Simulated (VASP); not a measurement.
Output of a VASP run:

File OSZICAR:
```
       N       E                     dE             d eps       ncg     rms          rms(c)
DAV:   1     0.982391756618E+02    0.98239E+02   -0.63231E+03   662   0.122E+03
DAV:   2    -0.171749422709E+01   -0.99957E+02   -0.93092E+02   956   0.325E+02
DAV:   3    -0.113721411133E+02   -0.96546E+01   -0.93426E+01  1032   0.101E+02
DAV:   4    -0.115222089525E+02   -0.15007E+00   -0.14993E+00  1025   0.109E+01
DAV:   5    -0.115229693207E+02   -0.76037E-03   -0.75915E-03   969   0.603E-01    0.174E+01
DAV:   6    -0.966741885035E+01    0.18556E+01   -0.12927E+01  1012   0.303E+01    0.175E+01
DAV:   7    -0.957666537492E+01    0.90753E-01   -0.52273E-01   974   0.693E+00    0.105E+01
DAV:   8    -0.958209471404E+01   -0.54293E-02   -0.87630E-02   980   0.391E+00    0.492E-01
DAV:   9    -0.958192005517E+01    0.17466E-03   -0.21464E-03   841   0.449E-01    0.152E-01
DAV:  10    -0.958223607816E+01   -0.31602E-03   -0.67489E-04   933   0.307E-01    0.908E-02
DAV:  11    -0.958223602922E+01    0.48938E-07   -0.39728E-05   995   0.744E-02    0.321E-02
DAV:  12    -0.958223995292E+01   -0.39237E-05   -0.52098E-06   716   0.208E-02    0.125E-03
DAV:  13    -0.958224003990E+01   -0.86972E-07   -0.12409E-07   448   0.364E-03
   1 F= -.95822400E+01 E0= -.95822400E+01  d E =-.958224E+01
```

OUTCAR:
```
------------------------ aborting loop because EDIFF is reached ----------------------------------------
  FORCE on cell =-STRESS in cart. coord.  units (eV):
  Direction    XX          YY          ZZ          XY          YZ          ZX
  --------------------------------------------------------------------------------------
  Total       -0.0020387     -0.0020387     -0.0020387     -0.0000000     -0.0000000     -0.0000000
  in kB       -0.1087678     -0.1087678     -0.1087678     -0.0000000     -0.0000000     -0.0000000
  external PRESSURE =      -0.1087678 kB  Pullay stress =       0.0000000 kB
  volume of cell :       30.03
      direct lattice vectors                 reciprocal lattice vectors
     0.000000000  2.467033655  2.467033655    -0.202672549  0.202672549  0.202672549
     2.467033655  0.000000000  2.467033655     0.202672549 -0.202672549  0.202672549
     2.467033655  2.467033655  0.000000000     0.202672549  0.202672549 -0.202672549
  FREE ENERGIE OF THE ION-ELECTRON SYSTEM (eV)
  ---------------------------------------------------
  free  energy   TOTEN  =        -9.5822400399 eV

  energy  without entropy=       -9.5822400399  energy(sigma->0) =       -9.58224004

 reached required accuracy - stopping structural energy minimisation
```
(Selected blocks of OUTCAR.)

**POSCAR**
```
EuO
1
    0.0000000000     2.4670336549     2.4670336549
    2.4670336549     0.0000000000     2.4670336549
    2.4670336549     2.4670336549     0.0000000000
Eu O
1 1
Direct
  0.0000000000   0.0000000000   0.0000000000
  0.5000000000   0.5000000000   0.5000000000
```

### Question
Reconstruct the remaining input files.

### Answer
Several could match; the one computed here: the input of the run itself, optB86b-vdW, plane waves, VASP's PBE PAW potentials (set 64).

### INCAR
```
# general
SYSTEM   = EuO
PREC     = Accurate
ENCUT    = 520
LREAL    = .FALSE.
LASPH    = .TRUE.

# electronic loop
EDIFF    = 1E-6
NELM     = 100
ALGO     = Normal
LMAXMIX  = 6

# smearing
ISMEAR   = 0
SIGMA    = 0.05

# functional
GGA      = MK
LUSE_VDW = .TRUE.
AGGAC    = 0.0
PARAM1   = 0.1234
PARAM2   = 1.0

# ions
IBRION   = 2
NSW      = 60
ISIF     = 3
EDIFFG   = -0.01

# output
LWAVE    = .FALSE.
LCHARG   = .FALSE.
```

### KPOINTS
```
K-points
0
Gamma
  8 8 8
```

POTCAR, in this order: Eu_2 O (PBE.64 set). Program: vasp_std.

The 4f electrons are frozen in the core of the lanthanide potential, so 4f levels, which can set the real gap, and their magnetism are missing.

The compound is EuO in the rock salt structure. It was relaxed first, which changed the volume by -12 %. The start is the result of an earlier pass.
